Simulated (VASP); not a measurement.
# Ta4Te6Pt (a cell with a defect) in VASP: a series of runs

One crystal, Ta4Te6Pt (a cell with a defect), is run at these levels: PBE; tasks: single point.

All numbers are computed with VASP 6.6.1; they aren't measurements. Logs are shortened: lines on timing, memory, paths and dates and some standing lists are left out, and cuts for length are marked.

## Step 1: The crystal as given

The cell holds a defect, 11 atoms: a = 3.556 Å, b = 7.784 Å, c = 10.771 Å, α = 86.76°, β = 98.37°, γ = 104.79°.

The cell was built by a generator and needn't be a form met in nature.

## Step 2: Single point, PBE

The input, INCAR:

```
ALGO     = Fast           # electronic algorithm
EDIFF    = 1E-7           # SCF threshold, eV
ENCUT    = 520            # plane-wave cutoff, eV
GGA      = PE             # functional
ISIF     = 2              # what is computed and relaxed
ISMEAR   = -1             # smearing method
LASPH    = True           # aspherical terms in the spheres
LCHARG   = True           # write CHGCAR
LELF     = True           # ELF
LREAL    = False          # projectors in reciprocal space
LVHAR    = True         
LWAVE    = False          # write WAVECAR
NBANDS   = 56             # bands
NELM     = 100            # most SCF steps
PREC     = Accurate       # precision mode
SIGMA    = 0.1            # smearing width, eV
```

The input, KPOINTS:

```
k-points
0
Gamma
  4 2 2
```

The input, POSCAR:

```
Ta4Te6Pt
1.0
    0.0350060000      3.5556760000     -0.0516800000
    0.2502510000     -1.8808740000      7.5496730000
   10.6385960000     -1.6753190000     -0.1424750000
Te Ta Pt
6 4 1
Direct
    0.1954863871      0.2796465984      0.9662722377
    0.8586128491      0.7699385536      0.0202926688
    0.1316466089      0.6409346094      0.7039987280
    0.7943144772      0.3360983731      0.3057633990
    0.4287363679      0.2883071139      0.6237398724
    0.5293757581      0.7921975811      0.3481210712
    0.2530642562      0.0884047124      0.4144538307
    0.8192863055      0.9369873671      0.6259169009
    0.3454663649      0.9876690636      0.8846377317
    0.5631996017      0.9817709411      0.1674778772
    0.3536185862      0.5430436536      0.1893946354
```

Potentials or basis: VASP PAW PBE potentials, release 64 (Te, Ta_pv, Pt).

Started as:

```console
$ cat potpaw_PBE.64/Te/POTCAR potpaw_PBE.64/Ta_pv/POTCAR potpaw_PBE.64/Pt/POTCAR > POTCAR
$ mpirun -np 1 vasp_std > vasp.out
```

OUTCAR:

```text
EDIFF = 1E-7
   ENCUT = 520
   GGA = PE
   ISIF = 2
   ISMEAR = -1
   LASPH = True
   LREAL = False
   NELM = 100
   PREC = Accurate

 ion  position               nearest neighbor table
   1  0.195  0.280  0.966-   9 2.68  11 3.14   9 3.32  10 3.46
   2  0.859  0.770  0.020-   9 2.64  10 2.83  10 2.92  11 2.94   9 2.98  11 3.13
   3  0.132  0.641  0.704-   8 2.84   8 3.08   5 3.27   9 3.28   5 3.38
   4  0.794  0.336  0.306-  11 2.64  11 2.67   7 2.70   7 2.92  10 3.07
   5  0.429  0.288  0.624-   7 2.72   8 3.03   3 3.27   8 3.37   3 3.38   9 3.55
   6  0.529  0.792  0.348-  10 2.37  11 2.55   7 2.89   7 3.01   8 3.19
   7  0.253  0.088  0.414-   4 2.70   5 2.72   6 2.89   4 2.92   8 2.96   6 3.01   8 3.19  10 3.25
                            10 3.33
   8  0.819  0.937  0.626-   3 2.84   7 2.96   5 3.03   3 3.08   9 3.11   6 3.19   7 3.19   5 3.37
                             9 3.55
   9  0.345  0.988  0.885-   2 2.64   1 2.68   2 2.98  10 3.03   8 3.11   3 3.28   1 3.32   8 3.55
                             5 3.55
  10  0.563  0.982  0.167-   6 2.37   2 2.83   2 2.92   9 3.03   4 3.07   7 3.25  11 3.31   7 3.33
                             1 3.46
  11  0.354  0.543  0.189-   6 2.55   4 2.64   4 2.67   2 2.94   2 3.13   1 3.14  10 3.31

  LATTYP: Found a triclinic cell.
 ALAT       =     3.5562238483
 B/A-ratio  =     2.1618599113
 C/A-ratio  =     3.0286736527
 COS(alpha) =     0.0101366705
 COS(beta)  =     0.1456058566
 COS(gamma) =     0.2040032921

  Lattice vectors:

 A1 = (  -0.0350060000,  -3.5556760000,   0.0516800000)
 A2 = (  -0.2852570000,  -1.6748020000,  -7.4979930000)
 A3 = (  10.6385960000,  -1.6753190000,  -0.1424750000)

Analysis of symmetry for initial positions (statically):
=====================================================================
 Subroutine PRICEL returns:
 Original cell was already a primitive cell.

 Routine SETGRP: Setting up the symmetry group for a
 triclinic supercell.

 Subroutine GETGRP returns: Found  1 space group operations
 (whereof  1 operations were pure point group operations)
 out of a pool of  2 trial point group operations.

The static configuration has the point symmetry C_1 .

Analysis of symmetry for dynamics (positions and initial velocities):
=====================================================================
 Subroutine PRICEL returns:
[... 122 lines left out ...]
   POTIM  = 0.5000    time-step for ionic-motion
   TEBEG  =    0.0;   TEEND  =   0.0 temperature during run
   PSTRESS=    0.0 pullay stress
   NELECT =      90.0000    total number of electrons
   NUPDOWN=      -1.0000    fix difference up-down
   EMIN   =  10.00;   EMAX   =-10.00  energy-range for DOS
   EFERMI =   0.00;   METHOD = LEGACY
   ISMEAR =    -1;   SIGMA  =   0.10  broadening in eV -4-tet -1-fermi 0-gaus
   EFERMI_NEDOS =   21; number of points for ismear=-14 and -15
   IALGO  =     68    algorithm
   IMIX   =      4    mixing-type and parameters
     AMIX     =   0.40;   BMIX     =  1.00
     AMIX_MAG =   1.60;   BMIX_MAG =  1.00
  volume/ion in A,a.u.               =      25.92       174.94
  Fermi-wavevector in a.u.,A,eV,Ry     =   1.114630  2.106345 16.903878  1.242400
  Thomas-Fermi vector in A             =   2.251227
   LORBIT       =      0    0 simple, 1 ext, 2 COOP (PROOUT), +10 PAW based schemes
   GGA     = PE    functional components
   LHFCALC =     F    Hartree Fock is set to
   AEXX    =    0.0000 exact exchange contribution
   IVDW    =     0    specifies the selected vdW correction
   LEPSILON=     F    determine dielectric tensor
   LRPA    =     F    only Hartree local field effects (RPA)
 non-spin polarized calculation
 RMM-DIIS sequential band-by-band and
  energy-cutoff  :      520.00
  volume of cell :      285.15
 maximum number of plane-waves:      7710
 NGX is ok and might be reduce to    28
   NGX = 13   NGY = 29   NGZ = 41

 number of electron      90.0000002 magnetization

 Free energy of the ion-electron system (eV)
  ---------------------------------------------------
  ext. energy  EPLUGINS =         0.00000000
  ---------------------------------------------------
  free energy    TOTEN  =       -69.81245665 eV

  energy without entropy =      -69.57298310  energy(sigma->0) =      -69.69271988

 E-fermi :   6.6352     XC(G=0): -10.3573

 val. band max:        6.6204296771   @ k =   0.2500   0.0000   0.5000
 cond. band min:       6.6398926580   @ k =   0.0000   0.0000   0.0000
 fundamental gap:      0.0194629808
 Fermi energy:         6.6352114298

 k-point     1 :       0.0000    0.0000    0.0000
  band No.  band energies     occupation
      1     -28.5962      2.00000
      2     -28.5507      2.00000
      3     -28.4700      2.00000
      4     -28.4145      2.00000
      5     -28.3625      2.00000
      6     -28.3189      2.00000
[... 697 lines left out ...]
     55       9.0582      0.00000
     56       9.3482      0.00000

------------------------ aborting loop because EDIFF is reached ----------------------------------------

  FORCE on cell =-STRESS in cart. coord.  units (eV):
  Direction    XX          YY          ZZ          XY          YZ          ZX
  --------------------------------------------------------------------------------------
  -------------------------------------------------------------------------------------
  Total        1.6818008     -2.9954778     -1.3051668     -3.5795395      1.7727412     -7.9272576
  in kB        9.4495314    -16.8306859     -7.3333387    -20.1123529      9.9604981    -44.5408691
  external PRESSURE =      -4.9048311 kB  Pullay stress =       0.0000000 kB

 VOLUME and BASIS-vectors are now :
 -----------------------------------------------------------------------------
  energy-cutoff  :      520.00
  volume of cell :      285.15
      direct lattice vectors                 reciprocal lattice vectors
     0.035006000  3.555676000 -0.051680000     0.045295612  0.281793091  0.068702582
     0.250251000 -1.880874000  7.549673000     0.002080215  0.001910620  0.132863113
    10.638596000 -1.675319000 -0.142475000     0.093799389 -0.000972176 -0.003351394

 POSITION                                       TOTAL-FORCE (eV/Angst)
 -----------------------------------------------------------------------------------
     10.35661     -1.44971      1.96347         0.554811     -0.813415     -0.667361
      0.43862      1.57080      5.76552         0.486526     -0.624771     -1.039291
      7.65456     -1.91685      4.73174         0.345452      0.208440      2.138757
      3.36481      1.67991      2.45282        -0.472378      0.639781     -1.031670
      6.72287     -0.06279      2.06560         0.658745     -0.000685     -2.023440
      3.92030     -0.19095      5.90388         5.932044      0.104829     -2.406086
      4.44019      0.03919      0.59530        -0.310877     -0.750506     -1.825371
      6.92204      0.10215      6.94243         0.135086     -0.436737      0.662357
      9.67056     -2.11136      7.31269        -2.117417      1.731923      0.950563
      2.04713     -0.12461      7.35908        -4.312585     -0.075032      5.197921
      2.16317     -0.08134      4.05454        -0.899408      0.016173      0.043621
 -----------------------------------------------------------------------------------
    total drift:                               -0.000502     -0.000207     -0.000204

  FREE ENERGIE OF THE ION-ELECTRON SYSTEM (eV)
  ---------------------------------------------------
  free  energy   TOTEN  =       -69.8124566503 eV

  energy  without entropy=      -69.5729830998  energy(sigma->0) =      -69.69271988
```

OSZICAR:

```text
N       E                     dE             d eps       ncg     rms          rms(c)
DAV:   1     0.677587869733E+03    0.67759E+03   -0.42682E+04  1504   0.144E+03
DAV:   2    -0.241042111093E+02   -0.70169E+03   -0.68161E+03  1584   0.332E+02
[... 12 lines left out ...]
RMM:  15    -0.698124569938E+02   -0.21403E-04   -0.19532E-04  1998   0.369E-02    0.213E-02
RMM:  16    -0.698124560060E+02    0.98784E-06   -0.47956E-05  1942   0.190E-02    0.128E-02
RMM:  17    -0.698124558402E+02    0.16575E-06   -0.19469E-05  1867   0.117E-02    0.559E-03
RMM:  18    -0.698124559957E+02   -0.15545E-06   -0.51141E-06  1826   0.631E-03    0.217E-03
RMM:  19    -0.698124565817E+02   -0.58606E-06   -0.19463E-06  1661   0.346E-03    0.144E-03
RMM:  20    -0.698124566503E+02   -0.68549E-07   -0.55640E-07  1176   0.178E-03
   1 F= -.69812457E+02 E0= -.69692720E+02  d E =-.239474E+00
```

stdout:

```text
POSCAR found type information on POSCAR TeTaPt
 POSCAR found :  3 types and      11 ions
 scaLAPACK will be used
 LDA part: xc-table for (Slater+PW92), standard interpolation
 POSCAR, INCAR and KPOINTS ok, starting setup
 FFT: planning ... GRIDC
 FFT: planning ... GRID_SOFT
 FFT: planning ... GRID
 WAVECAR not read
 entering main loop
```

Run time: 4.3 min. Hardware: 1 thread of AMD EPYC 9R45 (Zen 5), shared host; peak memory 0.41 GiB.

Results:

* Free energy: -69.8125 eV
* Pressure: -0.5 GPa
* Largest force: 6.754 eV/Å
* Band gap on the k mesh: none (metal or under the smearing width)

Forces in eV/Å, atoms in the order of the input:
```
Te   0.555 -0.813 -0.667
Te   0.487 -0.625 -1.039
Te   0.345  0.208  2.139
Te  -0.472  0.640 -1.032
Te   0.659 -0.001 -2.023
Te   5.932  0.105 -2.406
Ta  -0.311 -0.751 -1.825
Ta   0.135 -0.437  0.662
Ta  -2.117  1.732  0.951
Ta  -4.313 -0.075  5.198
Pt  -0.899  0.016  0.044
```

Caveat: the k mesh is coarse (spacing up to 0.46 Å⁻¹), so the values aren't converged.

## Step 3: Single point, PBE

The input, INCAR:

```
SYSTEM = Ta4Te6Pt
PREC = Accurate
ENCUT = 520
EDIFF = 1E-7
ISMEAR = -1
SIGMA = 0.1
LREAL = .False.
LASPH = .True.
NELM = 60
ALGO = Fast
ISIF = 2
LWAVE = .False.
LCHARG = .False.
GGA = PE
NBANDS = 56
```

The input, KPOINTS:

```
regular mesh
0
Gamma
  4 2 2
  0 0 0
```

The input, POSCAR:

```
Ta4Te6Pt
1.0
    0.0350060000      3.5556760000     -0.0516800000
    0.2502510000     -1.8808740000      7.5496730000
   10.6385960000     -1.6753190000     -0.1424750000
Te Ta Pt
6 4 1
Direct
    0.1944185980      0.2787784694      0.9663009660
    0.8552525314      0.7685318778      0.0195958338
    0.1356108777      0.6410306593      0.7052569946
    0.7947749575      0.3358301249      0.3067040316
    0.4271913732      0.2887889998      0.6237393546
    0.5287367601      0.7914922905      0.3504254042
    0.2528832980      0.0877260680      0.4132522779
    0.8212291613      0.9381426441      0.6258716768
    0.3467686037      0.9889606993      0.8839858769
    0.5622031116      0.9830267486      0.1664140730
    0.3531310959      0.5419853202      0.1896341326
```

Potentials or basis: VASP PAW PBE potentials, release 64 (Te, Ta_pv, Pt).

Started as:

```console
$ cat potpaw_PBE.64/Te/POTCAR potpaw_PBE.64/Ta_pv/POTCAR potpaw_PBE.64/Pt/POTCAR > POTCAR
$ mpirun -np 1 vasp_std > vasp.out
```

OUTCAR:

```text
SYSTEM = Ta4Te6Pt
   PREC = Accurate
   ENCUT = 520
   EDIFF = 1E-7
   ISMEAR = -1
   LREAL = .False.
   LASPH = .True.
   NELM = 60
   ISIF = 2
   GGA = PE

 ion  position               nearest neighbor table
   1  0.194  0.279  0.966-   9 2.68  11 3.14   9 3.31  10 3.44  10 3.63
   2  0.855  0.769  0.020-   9 2.66  10 2.84  10 2.93  11 2.94   9 2.98  11 3.14
   3  0.136  0.641  0.705-   8 2.85   8 3.09   9 3.28   5 3.28   5 3.37
   4  0.795  0.336  0.307-  11 2.64  11 2.67   7 2.69   7 2.92  10 3.07
   5  0.427  0.289  0.624-   7 2.73   8 3.02   3 3.28   8 3.37   3 3.37   9 3.54
   6  0.529  0.791  0.350-  10 2.41  11 2.57   7 2.87   7 3.01   8 3.17
   7  0.253  0.088  0.413-   4 2.69   5 2.73   6 2.87   4 2.92   8 2.96   6 3.01   8 3.20  10 3.24
                            10 3.33
   8  0.821  0.938  0.626-   3 2.85   7 2.96   5 3.02   3 3.09   9 3.10   6 3.17   7 3.20   5 3.37
                             9 3.54
   9  0.347  0.989  0.884-   2 2.66   1 2.68   2 2.98  10 3.03   8 3.10   3 3.28   1 3.31   5 3.54
                             8 3.54
  10  0.562  0.983  0.166-   6 2.41   2 2.84   2 2.93   9 3.03   4 3.07   7 3.24  11 3.33   7 3.33
                             1 3.44   1 3.63
[... 912 lines left out ...]
------------------------ aborting loop because EDIFF is reached ----------------------------------------

  FORCE on cell =-STRESS in cart. coord.  units (eV):
  Direction    XX          YY          ZZ          XY          YZ          ZX
  --------------------------------------------------------------------------------------
  -------------------------------------------------------------------------------------
  Total       -0.1721408     -3.2583331     -2.6278610     -3.5045569      1.6006890     -6.9662824
  in kB       -0.9672074    -18.3075908    -14.7651580    -19.6910481      8.9937887    -39.1414395
  external PRESSURE =     -11.3466521 kB  Pullay stress =       0.0000000 kB

 VOLUME and BASIS-vectors are now :
 -----------------------------------------------------------------------------
  energy-cutoff  :      520.00
  volume of cell :      285.15
      direct lattice vectors                 reciprocal lattice vectors
     0.035006000  3.555676000 -0.051680000     0.045295612  0.281793091  0.068702582
     0.250251000 -1.880874000  7.549673000     0.002080215  0.001910620  0.132863113
    10.638596000 -1.675319000 -0.142475000     0.093799389 -0.000972176 -0.003351394

 POSITION                                       TOTAL-FORCE (eV/Angst)
 -----------------------------------------------------------------------------------
     10.35666     -1.45192      1.95697         0.616507     -0.866362     -0.625280
      0.43074      1.56266      5.75517         0.463437     -0.526424     -0.878733
      7.66811     -1.90504      4.73208         0.302905      0.160076      2.202793
      3.37476      1.68048      2.45064        -0.534838      0.666238     -0.947842
      6.72294     -0.06918      2.06932         0.598072      0.033606     -2.070946
      3.94461     -0.19575      5.89826         5.094402      0.163719     -1.930211
      4.42723      0.04184      0.59036        -0.197752     -0.825833     -1.840316
      6.92192      0.10696      6.95106         0.142882     -0.426489      0.587053
      9.66400     -2.10807      7.32246        -2.003573      1.705125      0.760436
      2.03610     -0.12873      7.36877        -3.653449     -0.091718      4.582890
      2.16544     -0.08148      4.04654        -0.828594      0.008063      0.160156
 -----------------------------------------------------------------------------------
    total drift:                               -0.000493     -0.000389     -0.000297

  FREE ENERGIE OF THE ION-ELECTRON SYSTEM (eV)
  ---------------------------------------------------
  free  energy   TOTEN  =       -70.1017114827 eV

  energy  without entropy=      -69.8664364121  energy(sigma->0) =      -69.98407395
```

It took 4.2 min on 1 thread of AMD EPYC 9R45 (Zen 5), shared host; peak memory 0.41 GiB.

Results:

- Free energy: -70.1017 eV
- Pressure: -1.1 GPa
- Largest force: 5.862 eV/Å
- Band gap on the k mesh: none (metal or under the smearing width)

Forces in eV/Å, atoms in the order of the input:
```
Te   0.617 -0.866 -0.625
Te   0.463 -0.526 -0.879
Te   0.303  0.160  2.203
Te  -0.535  0.666 -0.948
Te   0.598  0.034 -2.071
Te   5.094  0.164 -1.930
Ta  -0.198 -0.826 -1.840
Ta   0.143 -0.426  0.587
Ta  -2.004  1.705  0.760
Ta  -3.653 -0.092  4.583
Pt  -0.829  0.008  0.160
```

Levels at points of the mesh, in eV from the Fermi level:
| k point | band 41 | band 42 | band 43 | band 44 | band 45 | band 46 | band 47 | band 48 | band 49 | band 50 |
| --- | --- | --- | --- | --- | --- | --- | --- | --- | --- | --- |
| (0.00, 0.00, 0.00) | -0.73 | -0.58 | -0.26 | -0.01 | 0.22 | 0.33 | 0.47 | 0.74 | 0.95 | 1.22 |
| (0.50, 0.00, 0.00) | -1.22 | -1.15 | -0.73 | -0.68 | -0.19 | -0.05 | 0.38 | 0.70 | 0.90 | 1.32 |
| (0.00, 0.50, 0.00) | -0.89 | -0.54 | -0.26 | -0.12 | 0.10 | 0.36 | 0.57 | 0.70 | 0.84 | 1.06 |
| (0.50, 0.50, 0.00) | -1.26 | -0.85 | -0.72 | -0.65 | -0.29 | -0.05 | 0.44 | 0.64 | 1.13 | 1.21 |
| (0.00, 0.00, 0.50) | -0.90 | -0.34 | -0.16 | 0.01 | 0.03 | 0.38 | 0.60 | 0.76 | 0.90 | 1.04 |
| (0.50, 0.00, 0.50) | -1.13 | -1.04 | -0.74 | -0.60 | -0.35 | -0.05 | 0.22 | 0.82 | 1.00 | 1.15 |
| (0.00, 0.50, 0.50) | -0.72 | -0.40 | -0.31 | -0.16 | 0.05 | 0.18 | 0.65 | 0.74 | 0.87 | 1.14 |
| (0.50, 0.50, 0.50) | -1.29 | -1.11 | -0.85 | -0.59 | -0.21 | 0.21 | 0.35 | 0.76 | 0.99 | 1.16 |

Caveat: the k mesh is coarse (spacing up to 0.46 Å⁻¹), so the values aren't converged. Spin-orbit coupling is left out, which matters for the levels of Pt, Ta, Te.

(Continued in part 2 of 2.)
